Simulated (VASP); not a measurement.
VASP runs on NaBi (space group P4/mmm) share one base input (PBEsol GGA, plane waves, VASP's PBE PAW potentials (set 64)) and change the settings named in each case.

File POSCAR:
```
NaBi
1.0
  3.4052000000   0.0000000000   0.0000000000
  0.0000000000   3.4052000000   0.0000000000
  0.0000000000   0.0000000000   4.8671400000
Na Bi
1 1
Cartesian
  1.7026000000   1.7026000000   2.4335700000
  0.0000000000   0.0000000000   0.0000000000
```

**INCAR**
```
! general
SYSTEM  = NaBi
PREC    = Accurate
ENCUT   = 300   ! plane-wave cut-off (eV)
LREAL   = .FALSE.   ! projection in real space or not
LASPH   = .TRUE.

! electronic loop
EDIFF   = 1E-6
NELM    = 100
ALGO    = Normal
LMAXMIX = 4   ! l cut-off of mixed one-centre charges

! smearing
ISMEAR  = -1
SIGMA   = 0.1   ! width (eV)

! functional
GGA     = PS

! ions
ISIF    = 2

! output
LWAVE   = .FALSE.
LCHARG  = .FALSE.
```

### KPOINTS
```
kpoints
0
gamma
 10 10 7
```

POTCAR, in this order: Na_pv Bi_d (PBE.64 set). Program: vasp_std.

```json
[
 {"change": "base run", "E(σ→0) (eV/atom)": "-3.1671", "pressure (GPa)": "-0.66", "−TS (eV)": "-0.0269"},
 {"change": "GGA removed, POTCAR Na_pv Bi_d (LDA.64 set)", "E(σ→0) (eV/atom)": "?", "pressure (GPa)": "?", "−TS (eV)": "?"},
 {"change": "GGA_COMPAT = .FALSE., LNONCOLLINEAR = .TRUE., LSORBIT = .TRUE., MAGMOM = 0.0 0.0 0.0 0.0 0.0 0.0, program vasp_ncl", "E(σ→0) (eV/atom)": "-3.5828", "pressure (GPa)": "-0.14", "−TS (eV)": "-0.0239"},
 {"change": "KPOINTS 5×5×3 Γ-centred mesh", "E(σ→0) (eV/atom)": "-3.0685", "pressure (GPa)": "-0.01", "−TS (eV)": "-0.0465"}
]
```

Problem. What belongs in the gaps?

Solution. 
- GGA removed, POTCAR Na_pv Bi_d (LDA.64 set), E(σ→0) (eV/atom): -3.3434
- GGA removed, POTCAR Na_pv Bi_d (LDA.64 set), pressure (GPa): -2.03
- GGA removed, POTCAR Na_pv Bi_d (LDA.64 set), −TS (eV): -0.0269

Energies of different potentials or functionals have different zeros.  Unless said otherwise, spin-orbit coupling is left out, though it shifts the bands of the heavy elements here.

The structure comes from a computed database's NaBi entry (P4/mmm); how it stands against other phases isn't given here. The cell was not relaxed at this level.
